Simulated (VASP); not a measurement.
All values below come from exact exchange on PBE orbitals, VASP's PBE PAW potentials (set 64) (plane waves; VASP).

VASP ran on this input.

**POSCAR**
```
InAs
1
    0.0000000000     3.0300000000     3.0300000000
    3.0300000000     0.0000000000     3.0300000000
    3.0300000000     3.0300000000     0.0000000000
In As
1 1
Direct
  0.0000000000   0.0000000000   0.0000000000
  0.2500000000   0.2500000000   0.2500000000
```

INCAR:
```
! general
SYSTEM   = InAs
PREC     = Normal
ENCUT    = 500
LREAL    = .FALSE.
LASPH    = .TRUE.
ISYM     = 3

! electronic loop
EDIFF    = 1E-8   ! SCF stop (eV)
NELM     = 1   ! most electronic steps
ALGO     = Eigenval

! smearing
ISMEAR   = 0   ! Gaussian
SIGMA    = 0.01

! functional
GGA      = PE
AGGAC    = 0.0
ALDAC    = 0.0
LHFCALC  = .TRUE.
AEXX     = 1.0
PRECFOCK = Normal

! output
LWAVE    = .FALSE.
LCHARG   = .FALSE.
```

KPOINTS:
```
kpoints
0
Gamma
4 4 4
```

POTCAR, in this order: In_d_GW As_GW (PBE.64 set). Program: vasp_std. Read from the step before: WAVECAR.

The resulting files:

File OUTCAR:
```
 ion  position               nearest neighbor table
   1  0.000  0.000  0.000-   2 2.62   2 2.62   2 2.62   2 2.62
   2  0.250  0.250  0.250-   1 2.62   1 2.62   1 2.62   1 2.62
  LATTYP: Found a face centered cubic cell.
 ALAT       =     6.0600000000
 Subroutine PRICEL returns:
 Original cell was already a primitive cell.
 Subroutine GETGRP returns: Found 24 space group operations
The static configuration has the point symmetry T_d .
The dynamic configuration has the point symmetry T_d .
 Subroutine INISYM returns: Found 24 space group operations
 Subroutine IBZKPT returns following result:
 Found      8 irreducible k-points:

 Following reciprocal coordinates:
            Coordinates               Weight
  0.000000  0.000000  0.000000      1.000000
  0.250000  0.000000  0.000000      8.000000
  0.500000  0.000000  0.000000      4.000000
  0.250000  0.250000  0.000000      6.000000
  0.500000  0.250000  0.000000     24.000000
 -0.250000  0.250000  0.000000     12.000000
  0.500000  0.500000  0.000000      3.000000
 -0.250000  0.500000  0.250000      6.000000
 Subroutine IBZKPT_HF returns following result:
...
```

**OSZICAR**
```
       N       E                     dE             d eps       ncg     rms          rms(c)
EIG:   1    -0.142097333927E+02   -0.14210E+02    0.00000E+00     0   0.000E+00
   1 F= -.14209733E+02 E0= -.14209613E+02  d E =-.241035E-03
```

### OUTCAR
```
------------------------ aborting loop because EDIFF is reached ----------------------------------------
  volume of cell :       55.64
      direct lattice vectors                 reciprocal lattice vectors
     0.000000000  3.030000000  3.030000000    -0.165016502  0.165016502  0.165016502
     3.030000000  0.000000000  3.030000000     0.165016502 -0.165016502  0.165016502
     3.030000000  3.030000000  0.000000000     0.165016502  0.165016502 -0.165016502
  FREE ENERGIE OF THE ION-ELECTRON SYSTEM (eV)
  ---------------------------------------------------
  free  energy   TOTEN  =       -14.2097333927 eV

  energy  without entropy=      -14.2094923578  energy(sigma->0) =      -14.20961288

  exchange ACFDT corr.  =        -0.02896372  see jH, gK, PRB 81, 115126
```
(Selected blocks of OUTCAR.)

This step gives the exact-exchange energy only, with no correlation energy. The run comes out without a gap on this mesh, whereas real InAs is a semiconductor.

The compound is InAs in the zinc blende structure. The cell was not relaxed at this level. The k-mesh is coarse (spacing up to 0.45 per Å, 2π included), so the numbers may not be converged in it.
